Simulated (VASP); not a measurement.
# CdBr2 (Fm-3m) in VASP: settings compared

The runs below take CdBr2 through single point, with PBE, r2SCAN.

Everything below comes from runs of VASP 6.6.1. Logs are shortened: lines on timing, memory, paths and dates and some standing lists are left out, and cuts for length are marked.

## (1) The cell of the first run

The structure is cubic, space group Fm-3m (No. 225). The conventional cell has a = 7.147 Å, b = 7.147 Å, c = 7.147 Å, α = 90.00°, β = 90.00°, γ = 90.00°. Within 4.1 Å of Cd (site symmetry m-3m) lie 8 Br at 3.09 Å. Br (site symmetry -43m) has 4 Cd at 3.09 Å and 6 Br at 3.57 Å within 4.1 Å.

## (2) Single point, PBE (30.42 Å³/atom)

Contents of INCAR:

```
ALGO     = Normal         # electronic algorithm
EDIFF    = 1E-6           # SCF threshold, eV
ENCUT    = 500            # plane-wave cutoff, eV
GGA      = PE             # functional
GGA_COMPAT= False        
ISIF     = 2              # what is computed and relaxed
ISMEAR   = 0              # smearing method
LASPH    = True           # aspherical terms in the spheres
LCHARG   = False          # write CHGCAR
LREAL    = False          # projectors in reciprocal space
LWAVE    = False          # write WAVECAR
NBANDS   = 20             # bands
NELM     = 120            # most SCF steps
PREC     = Accurate       # precision mode
SIGMA    = 0.01           # smearing width, eV
```

Contents of KPOINTS:

```
k-points
0
Gamma
  6 6 6
```

Contents of POSCAR:

```
CdBr2
1.0
    0.0000000000      3.5735414618      3.5735414618
    3.5735414618      0.0000000000      3.5735414618
    3.5735414618      3.5735414618      0.0000000000
Cd Br
1 2
Direct
    0.0000000000      0.0000000000      0.0000000000
    0.2500000000      0.2500000000      0.2500000000
    0.7500000000      0.7500000000      0.7500000000
```

Potentials or basis: VASP PAW PBE potentials, release 64 (Cd, Br).

Run with:

```bash
cat potpaw_PBE.64/Cd/POTCAR potpaw_PBE.64/Br/POTCAR > POTCAR
mpirun -np 1 vasp_std > vasp.out
```

OUTCAR:

```text
EDIFF = 1E-6
   ENCUT = 500
   GGA = PE
   ISIF = 2
   ISMEAR = 0
   LASPH = True
   LREAL = False
   NELM = 120
   PREC = Accurate

 ion  position               nearest neighbor table
   1  0.000  0.000  0.000-   2 3.09   3 3.09   3 3.09   3 3.09   3 3.09   2 3.09   2 3.09   2 3.09

   2  0.250  0.250  0.250-   1 3.09   1 3.09   1 3.09   1 3.09
   3  0.750  0.750  0.750-   1 3.09   1 3.09   1 3.09   1 3.09

  LATTYP: Found a face centered cubic cell.
 ALAT       =     7.1470829236

  Lattice vectors:

 A1 = (   0.0000000000,   3.5735414618,   3.5735414618)
 A2 = (   3.5735414618,   0.0000000000,   3.5735414618)
 A3 = (   3.5735414618,   3.5735414618,   0.0000000000)

Analysis of symmetry for initial positions (statically):
=====================================================================
 Subroutine PRICEL returns:
 Original cell was already a primitive cell.

 Routine SETGRP: Setting up the symmetry group for a
 face centered cubic supercell.

 Subroutine GETGRP returns: Found 48 space group operations
 (whereof 48 operations were pure point group operations)
 out of a pool of 48 trial point group operations.

The static configuration has the point symmetry O_h .

Analysis of symmetry for dynamics (positions and initial velocities):
=====================================================================
 Subroutine PRICEL returns:
 Original cell was already a primitive cell.

 Routine SETGRP: Setting up the symmetry group for a
 face centered cubic supercell.

 Subroutine GETGRP returns: Found 48 space group operations
 (whereof 48 operations were pure point group operations)
 out of a pool of 48 trial point group operations.

The dynamic configuration has the point symmetry O_h .

 Subroutine INISYM returns: Found 48 space group operations
 (whereof 48 operations are pure point group operations),
 and found     1 'primitive' translations

----------------------------------------------------------------------------------------

                                     Primitive cell

  volume of cell :      91.2697

  direct lattice vectors                    reciprocal lattice vectors
     0.000000000  3.573541462  3.573541462    -0.139917224  0.139917224  0.139917224
     3.573541462  0.000000000  3.573541462     0.139917224 -0.139917224  0.139917224
     3.573541462  3.573541462  0.000000000     0.139917224  0.139917224 -0.139917224

  length of vectors
     5.053750801  5.053750801  5.053750801     0.242343740  0.242343740  0.242343740

  position of ions in fractional coordinates (direct lattice)
     0.000000000  0.000000000  0.000000000
     0.250000000  0.250000000  0.250000000
     0.750000000  0.750000000  0.750000000

  ion indices of the primitive-cell ions
   primitive index   ion index
                 1           1
                 2           2
                 3           3

----------------------------------------------------------------------------------------

 KPOINTS: k-points

Automatic generation of k-mesh.
 Grid dimensions read from file:
 generate k-points for:    6    6    6

 Generating k-lattice:

  Cartesian coordinates                     Fractional coordinates (reciprocal lattice)
    -0.023319537  0.023319537  0.023319537     0.166666667  0.000000000  0.000000000
     0.023319537 -0.023319537  0.023319537     0.000000000  0.166666667  0.000000000
     0.023319537  0.023319537 -0.023319537     0.000000000  0.000000000  0.166666667

  Length of vectors
     0.040390623  0.040390623  0.040390623

  Shift w.r.t. Gamma in fractional coordinates (k-lattice)
     0.000000000  0.000000000  0.000000000

 Subroutine IBZKPT returns following result:
 ===========================================

 Found     16 irreducible k-points:

 Following reciprocal coordinates:
            Coordinates               Weight
  0.000000  0.000000  0.000000      1.000000
  0.166667  0.000000  0.000000      8.000000
  0.333333  0.000000  0.000000      8.000000
  0.500000  0.000000  0.000000      4.000000
  0.166667  0.166667  0.000000      6.000000
  0.333333  0.166667  0.000000     24.000000
[... 8 lines left out ...]
 -0.333333  0.333333  0.166667     24.000000
 -0.333333  0.500000  0.166667     12.000000
   k-points           NKPTS =     16   k-points in BZ     NKDIM =     16   number of bands    NBANDS=     20
   number of dos      NEDOS =    301   number of ions     NIONS =      3
   total plane-waves  NPLWV =  64000
   dimension x,y,z NGX =    40 NGY =   40 NGZ =   40
   dimension x,y,z NGXF=    80 NGYF=   80 NGZF=   80
   ions per type =               1   2
   NGX,Y,Z   is equivalent  to a cutoff of  13.16, 13.16, 13.16 a.u.
   NGXF,Y,Z  is equivalent  to a cutoff of  26.32, 26.32, 26.32 a.u.
 SYSTEM =  unknown system
   PREC   = accura    normal or accurate (medium, high low for compatibility)
   ISTART =      0    job   : 0-new  1-cont  2-samecut
   ICHARG =      2    charge: 1-file 2-atom 10-const
   ISPIN  =      1    spin polarized calculation?
   LNONCOLLINEAR =      F non collinear calculations
   LSORBIT =      F    spin-orbit coupling
   LASPH  =      T    aspherical Exc in radial PAW
   ENCUT  =  500.0 eV  36.75 Ry    6.06 a.u.   9.21  9.21  9.21*2*pi/ulx,y,z
   NELM   =    120;   NELMIN=  2; NELMDL= -5     # of ELM steps
   EDIFF  = 0.1E-05   stopping-criterion for ELM
   LREAL  =      F    real-space projection
   EDIFFG = 0.1E-04   stopping-criterion for IOM
   NSW    =      0    number of steps for IOM
   IBRION =     -1    ionic relax: 0-MD 1-quasi-New 2-CG
   NFREE  =      0    steps in history (QN), initial steepest desc. (CG)
   ISIF   =      2    stress and relaxation
   ISYM   =      2    0-nonsym 1-usesym 2-fastsym
   POTIM  = 0.5000    time-step for ionic-motion
   TEBEG  =    0.0;   TEEND  =   0.0 temperature during run
   PSTRESS=    0.0 pullay stress
   NELECT =      26.0000    total number of electrons
   NUPDOWN=      -1.0000    fix difference up-down
   EMIN   =  10.00;   EMAX   =-10.00  energy-range for DOS
   EFERMI =   0.00;   METHOD = LEGACY
   ISMEAR =     0;   SIGMA  =   0.01  broadening in eV -4-tet -1-fermi 0-gaus
   EFERMI_NEDOS =   21; number of points for ismear=-14 and -15
   IALGO  =     38    algorithm
   IMIX   =      4    mixing-type and parameters
     AMIX     =   0.40;   BMIX     =  1.00
     AMIX_MAG =   1.60;   BMIX_MAG =  1.00
  volume/ion in A,a.u.               =      30.42       205.31
  Fermi-wavevector in a.u.,A,eV,Ry     =   1.077185  2.035585 15.787226  1.160328
  Thomas-Fermi vector in A             =   2.213090
   LORBIT       =      0    0 simple, 1 ext, 2 COOP (PROOUT), +10 PAW based schemes
   GGA     = PE    functional components
   LHFCALC =     F    Hartree Fock is set to
   AEXX    =    0.0000 exact exchange contribution
   IVDW    =     0    specifies the selected vdW correction
   LEPSILON=     F    determine dielectric tensor
   LRPA    =     F    only Hartree local field effects (RPA)
 non-spin polarized calculation
 Gauss-broadening in eV      SIGMA  =   0.01
  energy-cutoff  :      500.00
  volume of cell :       91.27
 maximum number of plane-waves:      2332
 NGX is ok and might be reduce to    40
   NGX = 19   NGY = 19   NGZ = 19

 number of electron      25.9999998 magnetization

 Free energy of the ion-electron system (eV)
  ---------------------------------------------------
  ext. energy  EPLUGINS =         0.00000000
  ---------------------------------------------------
  free energy    TOTEN  =        -5.74153686 eV

  energy without entropy =       -5.74153686  energy(sigma->0) =       -5.74153686

 E-fermi :   0.2410     XC(G=0):  -8.5417

 val. band max:        0.1781565685   @ k =   0.5000   0.5000   0.0000
 cond. band min:       0.2841641633   @ k =   0.0000   0.0000   0.0000
 fundamental gap:      0.1060075948
 Fermi energy:         0.2410183974

 k-point     1 :       0.0000    0.0000    0.0000
  band No.  band energies     occupation
      1     -13.9168      2.00000
      2     -12.8415      2.00000
      3      -7.5563      2.00000
      4      -7.5563      2.00000
      5      -7.5563      2.00000
      6      -7.4151      2.00000
[... 12 lines left out ...]
     19       8.4116      0.00000
     20       8.5742      0.00000

 k-point     2 :       0.1667    0.0000    0.0000
  band No.  band energies     occupation
      1     -13.8412      2.00000
      2     -12.9188      2.00000
      3      -7.5445      2.00000
      4      -7.5445      2.00000
      5      -7.4958      2.00000
      6      -7.4158      2.00000
[... 12 lines left out ...]
     19       8.7943      0.00000
     20       9.4813      0.00000

 k-point     3 :       0.3333    0.0000    0.0000
  band No.  band energies     occupation
      1     -13.6409      2.00000
      2     -13.1174      2.00000
      3      -7.5243      2.00000
      4      -7.5243      2.00000
      5      -7.4135      2.00000
      6      -7.4135      2.00000
[... 12 lines left out ...]
     19       9.6590      0.00000
     20       9.9613      0.00000

 k-point     4 :       0.5000    0.0000    0.0000
  band No.  band energies     occupation
      1     -13.3998      2.00000
      2     -13.3551      2.00000
      3      -7.5166      2.00000
      4      -7.5166      2.00000
      5      -7.4097      2.00000
      6      -7.4097      2.00000
[... 12 lines left out ...]
     19       9.8673      0.00000
     20       9.8673      0.00000

 k-point     5 :       0.1667    0.1667    0.0000
  band No.  band energies     occupation
      1     -13.8198      2.00000
      2     -12.9373      2.00000
      3      -7.5351      2.00000
      4      -7.5351      2.00000
      5      -7.4853      2.00000
      6      -7.4223      2.00000
[... 12 lines left out ...]
     19       9.0851      0.00000
     20       9.7376      0.00000

 k-point     6 :       0.3333    0.1667    0.0000
  band No.  band energies     occupation
      1     -13.6732      2.00000
      2     -13.0757      2.00000
      3      -7.5137      2.00000
      4      -7.5104      2.00000
      5      -7.4261      2.00000
      6      -7.4084      2.00000
[... 12 lines left out ...]
     19       9.2081      0.00000
     20      10.8152      0.00000

 k-point     7 :       0.5000    0.1667    0.0000
  band No.  band energies     occupation
      1     -13.4548      2.00000
      2     -13.2853      2.00000
      3      -7.5028      2.00000
      4      -7.4885      2.00000
      5      -7.4171      2.00000
      6      -7.4088      2.00000
[... 12 lines left out ...]
     19      10.0400      0.00000
     20      11.0649      0.00000
[... 93 lines left out ...]
 k-point    12 :      -0.3333    0.3333    0.0000
  band No.  band energies     occupation
      1     -13.3662      2.00000
      2     -13.3535      2.00000
      3      -7.4842      2.00000
      4      -7.4450      2.00000
      5      -7.4140      2.00000
      6      -7.4056      2.00000
[... 12 lines left out ...]
     19      10.9567      0.00000
     20      10.9772      0.00000

 k-point    13 :       0.5000    0.5000    0.0000
  band No.  band energies     occupation
      1     -13.4985      2.00000
      2     -13.1996      2.00000
      3      -7.4650      2.00000
      4      -7.4650      2.00000
      5      -7.4518      2.00000
      6      -7.4005      2.00000
[... 12 lines left out ...]
     19       9.4887      0.00000
     20       9.8334      0.00000

 k-point    14 :       0.5000    0.3333    0.1667
  band No.  band energies     occupation
      1     -13.5326      2.00000
      2     -13.1980      2.00000
      3      -7.4921      2.00000
      4      -7.4734      2.00000
      5      -7.4285      2.00000
      6      -7.4060      2.00000
[... 12 lines left out ...]
     19       9.9143      0.00000
     20      10.8879      0.00000

 k-point    15 :      -0.3333    0.3333    0.1667
  band No.  band energies     occupation
      1     -13.3655      2.00000
      2     -13.3542      2.00000
      3      -7.4808      2.00000
      4      -7.4494      2.00000
      5      -7.4138      2.00000
      6      -7.4110      2.00000
[... 12 lines left out ...]
     19      10.5066      0.00000
     20      10.8152      0.00000

 k-point    16 :      -0.3333    0.5000    0.1667
  band No.  band energies     occupation
      1     -13.4273      2.00000
      2     -13.2781      2.00000
      3      -7.4649      2.00000
      4      -7.4420      2.00000
      5      -7.4344      2.00000
      6      -7.4085      2.00000
[... 12 lines left out ...]
     19      10.2308      0.00000
     20      10.4046      0.00000

------------------------ aborting loop because EDIFF is reached ----------------------------------------

  FORCE on cell =-STRESS in cart. coord.  units (eV):
  Direction    XX          YY          ZZ          XY          YZ          ZX
  --------------------------------------------------------------------------------------
  -------------------------------------------------------------------------------------
  Total       -1.0536133     -1.0536133     -1.0536133      0.0000000      0.0000000     -0.0000000
  in kB      -18.4954696    -18.4954696    -18.4954696      0.0000000      0.0000000     -0.0000000
  external PRESSURE =     -18.4954696 kB  Pullay stress =       0.0000000 kB

 VOLUME and BASIS-vectors are now :
 -----------------------------------------------------------------------------
  energy-cutoff  :      500.00
  volume of cell :       91.27
      direct lattice vectors                 reciprocal lattice vectors
     0.000000000  3.573541462  3.573541462    -0.139917224  0.139917224  0.139917224
     3.573541462  0.000000000  3.573541462     0.139917224 -0.139917224  0.139917224
     3.573541462  3.573541462  0.000000000     0.139917224  0.139917224 -0.139917224

 POSITION                                       TOTAL-FORCE (eV/Angst)
 -----------------------------------------------------------------------------------
      0.00000      0.00000      0.00000         0.000000     -0.000000      0.000000
      1.78677      1.78677      1.78677         0.000000      0.000000      0.000000
      5.36031      5.36031      5.36031        -0.000000      0.000000     -0.000000
 -----------------------------------------------------------------------------------
    total drift:                               -0.000000      0.000000      0.000000

  FREE ENERGIE OF THE ION-ELECTRON SYSTEM (eV)
  ---------------------------------------------------
  free  energy   TOTEN  =        -5.7415368642 eV

  energy  without entropy=       -5.7415368642  energy(sigma->0) =       -5.74153686
```

Wall time 34 s (1 thread of Intel Xeon 8481C, shared host); peak memory 0.24 GiB.

What came out:

```yaml
Free_energy: -5.7415 eV
Pressure: -1.8 GPa
Band_gap_on_the_k_mesh: 0.11 eV (least direct gap 0.89 eV)
```

Levels at points of the mesh, in eV from the valence-band top:
| k point | band 11 | band 12 | band 13 | band 14 | band 15 | band 16 |
| --- | --- | --- | --- | --- | --- | --- |
| (0.00, 0.00, 0.00) | -0.78 | -0.78 | -0.78 | 0.11 | 4.87 | 4.87 |
| (0.50, 0.00, 0.00) | -1.90 | -1.37 | -1.37 | 2.65 | 6.70 | 6.70 |
| (0.50, 0.50, 0.00) | -0.16 | -0.16 | 0.00 | 1.82 | 5.03 | 7.82 |

Caveat: the structure was generated, so it needn't be the stable form of CdBr2; semilocal functionals underestimate gaps, and a narrow one can read as zero. A k mesh can miss the band edges.

## (3) Single point, r2SCAN

This run uses another cell than the first one, of 27.86 Å³/atom.

Contents of POSCAR:

```
CdBr2
1.0
    0.0000000000      3.4704294187      3.4704294187
    3.4704294187      0.0000000000      3.4704294187
    3.4704294187      3.4704294187      0.0000000000
Cd Br
1 2
Direct
    0.0000000000      0.0000000000      0.0000000000
    0.2500000000      0.2500000000      0.2500000000
    0.7500000000      0.7500000000      0.7500000000
```

Contents of INCAR.step1:

```
SYSTEM = CdBr2
  PREC = Accurate
  ENCUT = 550
  ISMEAR = 0
  SIGMA = 0.01
  LREAL = .False.
  LASPH = .True.
  NELM = 120
  NBANDS = 20
  GGA = PE
  ALGO = Normal
  EDIFF = 1E-5
  LWAVE = .True.
  LCHARG = .False.
  GGA_COMPAT = .False.
```

Contents of INCAR.step2:

```
SYSTEM = CdBr2
  PREC = Accurate
  ENCUT = 550
  EDIFF = 1E-6
  ISMEAR = 0
  SIGMA = 0.01
  LREAL = .False.
  LASPH = .True.
  NELM = 120
  ALGO = Normal
  ISIF = 2
  LWAVE = .False.
  LCHARG = .False.
  METAGGA = R2SCAN
  LMIXTAU = .True.
  NBANDS = 20
  ISTART = 1
  GGA_COMPAT = .False.
```

Contents of KPOINTS:

```
Automatic mesh
0
Gamma
  6 6 6
  0 0 0
```

Potentials or basis: VASP PAW PBE potentials, release 64 (Cd, Br).

Run with:

```bash
cat potpaw_PBE.64/Cd/POTCAR potpaw_PBE.64/Br/POTCAR > POTCAR
cp INCAR.step1 INCAR
mpirun -np 1 vasp_std > vasp.out
cp INCAR.step2 INCAR
mpirun -np 1 vasp_std > vasp.out
```

Wall time 87 s (1 thread of Intel Xeon (Emerald Rapids), shared host); peak memory 0.27 GiB.

The run converged. Its results:

```
Free energy            : -48.8590 eV
Pressure               : 0.1 GPa
Band gap on the k mesh : 0.90 eV (least direct gap 1.84 eV)
```

Levels at points of the mesh, in eV from the valence-band top:
```
           k point  band 11  band 12  band 13  band 14  band 15  band 16
(0.00, 0.00, 0.00)    -0.93    -0.93    -0.93     0.90     5.24     5.24
(0.50, 0.00, 0.00)    -2.23    -1.60    -1.60     3.45     7.40     7.49
(0.50, 0.50, 0.00)    -0.18    -0.18     0.00     2.30     5.90     8.32
```

Caveat: the structure was generated, so it needn't be the stable form of CdBr2; the PAW data sets were made with another functional, which shifts forces and pressure a little. A k mesh can miss the band edges.
